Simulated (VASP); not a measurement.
# Si (Pm-3n) in VASP: notebook, part 2 of 2

VASP 6.6.1. The steps go on from the part before.

**4. Relaxation of cell and atoms, RPBE**

INCAR reads:

```
SYSTEM = Si
  PREC = Accurate
  ENCUT = 600
  EDIFF = 1E-6
  ISMEAR = -1
  SIGMA = 0.1
  LREAL = .False.
  LASPH = .True.
  NELM = 100
  ALGO = Normal
  ISIF = 3
  LWAVE = .False.
  LCHARG = .False.
  GGA = RP
  IBRION = 2
  NSW = 80
  EDIFFG = -0.01
```

KPOINTS reads:

```
regular mesh
0
Gamma
  5 5 5
  0 0 0
```

POSCAR reads:

```
Si
1.0
    4.9341184017      0.0000000000      0.0000000000
    0.0000000000      4.9341184017      0.0000000000
    0.0000000000      0.0000000000      4.9341184017
Si
8
Direct
    0.0000000000      0.0000000000      0.0000000000
    0.5000000000      0.5000000000      0.5000000000
    0.2500000000      0.0000000000      0.5000000000
    0.7500000000      0.0000000000      0.5000000000
    0.5000000000      0.2500000000      0.0000000000
    0.5000000000      0.7500000000      0.0000000000
    0.0000000000      0.5000000000      0.2500000000
    0.0000000000      0.5000000000      0.7500000000
```

Potentials or basis: VASP PAW PBE potentials, release 64 (Si).

Run with:

```bash
cat potpaw_PBE.64/Si/POTCAR > POTCAR
mpirun -np 1 vasp_std > vasp.out
```

OUTCAR:

```text
SYSTEM = Si
   PREC = Accurate
   ENCUT = 600
   EDIFF = 1E-6
   ISMEAR = -1
   LREAL = .False.
   LASPH = .True.
   NELM = 100
   ISIF = 3
   GGA = RP
   IBRION = 2
   NSW = 80
   EDIFFG = -0.01

 ion  position               nearest neighbor table
   1  0.000  0.000  0.000-   3 2.76   4 2.76   5 2.76   6 2.76   7 2.76   8 2.76   3 2.76   4 2.76
                             7 2.76   8 2.76   5 2.76   6 2.76
   2  0.500  0.500  0.500-   3 2.76   4 2.76   5 2.76   6 2.76   7 2.76   8 2.76   5 2.76   6 2.76
                             3 2.76   4 2.76   7 2.76   8 2.76
   3  0.250  0.000  0.500-   4 2.47   4 2.47   1 2.76   1 2.76   2 2.76   2 2.76   8 3.02   5 3.02
                             5 3.02   6 3.02   6 3.02   7 3.02   8 3.02   7 3.02
   4  0.750  0.000  0.500-   3 2.47   3 2.47   1 2.76   1 2.76   2 2.76   2 2.76   8 3.02   5 3.02
                             5 3.02   6 3.02   6 3.02   7 3.02   8 3.02   7 3.02
   5  0.500  0.250  0.000-   6 2.47   6 2.47   1 2.76   2 2.76   2 2.76   1 2.76   8 3.02   4 3.02
                             3 3.02   4 3.02   3 3.02   7 3.02   7 3.02   8 3.02
   6  0.500  0.750  0.000-   5 2.47   5 2.47   1 2.76   2 2.76   2 2.76   1 2.76   8 3.02   4 3.02
                             3 3.02   4 3.02   3 3.02   7 3.02   7 3.02   8 3.02
   7  0.000  0.500  0.250-   8 2.47   8 2.47   1 2.76   2 2.76   1 2.76   2 2.76   3 3.02   4 3.02
                             5 3.02   3 3.02   4 3.02   6 3.02   5 3.02   6 3.02
   8  0.000  0.500  0.750-   7 2.47   7 2.47   1 2.76   2 2.76   1 2.76   2 2.76   3 3.02   4 3.02
                             5 3.02   3 3.02   4 3.02   6 3.02   5 3.02   6 3.02

  LATTYP: Found a simple cubic cell.
 ALAT       =     4.9341184017

  Lattice vectors:

 A1 = (   4.9341184017,   0.0000000000,   0.0000000000)
 A2 = (   0.0000000000,   4.9341184017,   0.0000000000)
 A3 = (   0.0000000000,   0.0000000000,   4.9341184017)

Analysis of symmetry for initial positions (statically):
=====================================================================
 Subroutine PRICEL returns:
 Original cell was already a primitive cell.

[... 206 lines left out ...]
  free  energy   TOTEN  =       -36.4447276286 eV

  energy  without entropy=      -36.3156973339  energy(sigma->0) =      -36.38021248

--------------------------------------- Ionic step        2  -------------------------------------------

 number of electron      32.0000000 magnetization

 Free energy of the ion-electron system (eV)
  ---------------------------------------------------
  ext. energy  EPLUGINS =         0.00000000
  ---------------------------------------------------
  free energy    TOTEN  =       -36.44522417 eV

  energy without entropy =      -36.31629602  energy(sigma->0) =      -36.38076010

 E-fermi :   9.7879     XC(G=0): -11.0440

 val. band max:        9.7549706577   @ k =   0.4000   0.4000   0.4000
 cond. band min:       9.8020558420   @ k =   0.2000   0.0000   0.0000
 fundamental gap:      0.0470851844
 Fermi energy:         9.7879210076

 k-point     1 :       0.0000    0.0000    0.0000
  band No.  band energies     occupation
      1      -4.3629      2.00000
      2       1.0057      2.00000
      3       1.0057      2.00000
      4       1.0631      2.00000
      5       2.0947      2.00000
      6       2.0947      2.00000
[... 229 lines left out ...]
     20      11.1852      0.00000
     21      12.1179      0.00000

------------------------ aborting loop because EDIFF is reached ----------------------------------------

  FORCE on cell =-STRESS in cart. coord.  units (eV):
  Direction    XX          YY          ZZ          XY          YZ          ZX
  --------------------------------------------------------------------------------------
  -------------------------------------------------------------------------------------
  Total        0.0190729      0.0190729      0.0190729      0.0000000     -0.0000000      0.0000000
  in kB        0.2555182      0.2555182      0.2555182      0.0000000     -0.0000000      0.0000000
  external PRESSURE =       0.2555182 kB  Pullay stress =       0.0000000 kB

 VOLUME and BASIS-vectors are now :
 -----------------------------------------------------------------------------
  energy-cutoff  :      600.00
  volume of cell :      119.59
      direct lattice vectors                 reciprocal lattice vectors
     4.926837185  0.000000000 -0.000000000     0.202969971  0.000000000 -0.000000000
    -0.000000000  4.926837185 -0.000000000    -0.000000000  0.202969971  0.000000000
     0.000000000 -0.000000000  4.926837185     0.000000000  0.000000000  0.202969971

 POSITION                                       TOTAL-FORCE (eV/Angst)
 -----------------------------------------------------------------------------------
      4.92684      0.00000      4.92684         0.000000      0.000000     -0.000000
      2.46342      2.46342      2.46342         0.000000      0.000000     -0.000000
      1.23171      4.92684      2.46342        -0.000000     -0.000000     -0.000000
      3.69513      0.00000      2.46342         0.000000     -0.000000      0.000000
      2.46342      1.23171      4.92684        -0.000000      0.000000      0.000000
      2.46342      3.69513     -0.00000         0.000000      0.000000      0.000000
      4.92684      2.46342      1.23171        -0.000000      0.000000      0.000000
      0.00000      2.46342      3.69513         0.000000      0.000000     -0.000000
 -----------------------------------------------------------------------------------
    total drift:                                0.000000     -0.000000      0.000000

  FREE ENERGIE OF THE ION-ELECTRON SYSTEM (eV)
  ---------------------------------------------------
  free  energy   TOTEN  =       -36.4452241745 eV

  energy  without entropy=      -36.3162960230  energy(sigma->0) =      -36.38076010

 reached required accuracy - stopping structural energy minimisation
```

Run time: 31 s. Hardware: 1 thread of Intel Xeon Platinum 8259CL at 2.50GHz (Skylake/Cascade Lake), shared host; peak memory 0.23 GiB.

Results:

```yaml
Free_energy: -36.4452 eV
Relaxed_volume: 14.95 Å³/atom
Relaxed_cell: a = 4.927 Å, b = 4.927 Å, c = 4.927 Å, α = 90.00°, β = 90.00°, γ = 90.00°
Space_group_after_relaxing_to_0.05_Å: Pm-3n (No. 223)
Energy_gained_by_relaxing: 0.1 meV/atom
Ionic_steps: 2
Pressure_after_relaxing: 0.0 GPa
Band_gap_on_the_k_mesh: none (metal or under the smearing width)
```

Step by step:
```
step  energy change (eV)  largest force (eV/Å)  pressure (GPa)  volume (Å³)
   1              0.0000                0.0000           -0.33       120.12
   2             -0.0005                0.0000            0.03       119.59
```

Final structure:
```xyz
8
Lattice="4.9268 0.0000 0.0000 0.0000 4.9268 0.0000 0.0000 0.0000 4.9268" Properties=species:S:1:pos:R:3 pbc="T T T"
Si    4.9268    0.0000    4.9268
Si    2.4634    2.4634    2.4634
Si    1.2317    4.9268    2.4634
Si    3.6951    0.0000    2.4634
Si    2.4634    1.2317    4.9268
Si    2.4634    3.6951    0.0000
Si    4.9268    2.4634    1.2317
Si    0.0000    2.4634    3.6951
```

Levels at points of the mesh, in eV from the Fermi level:
```tsv
k point	band 13	band 14	band 15	band 16	band 17	band 18	band 19	band 20
(0.00, 0.00, 0.00)	-2.76	-2.07	-2.07	-2.07	-1.44	-1.44	-1.44	0.98
```

Caveat: the PAW data sets were made with another functional, which shifts forces and pressure a little.

**5. Overview**

| task | cell | k mesh | cutoff (eV) | gap on the mesh (eV) | pressure (GPa) |
| --- | --- | --- | --- | --- | --- |
| single point | Pm-3n, 15.03 Å³/atom | 5 × 5 × 5 | 520 | none | -0.4 |
| single point | Pm-3n, 15.03 Å³/atom | 7 × 7 × 7 | 520 | none | -0.2 |
| relaxation of cell and atoms | relaxed | 5 × 5 × 5 | 600 | none | 0.0 |

Alike in all rows: level RPBE; potentials or basis VASP PAW PBE potentials, release 64 (Si); no spin polarisation; smearing fermi-dirac 0.1 eV.

Caveats: the PAW data sets were made with another functional, which shifts forces and pressure a little.

Total energies depend on the potentials used, so only differences within one code and one set of settings carry meaning.
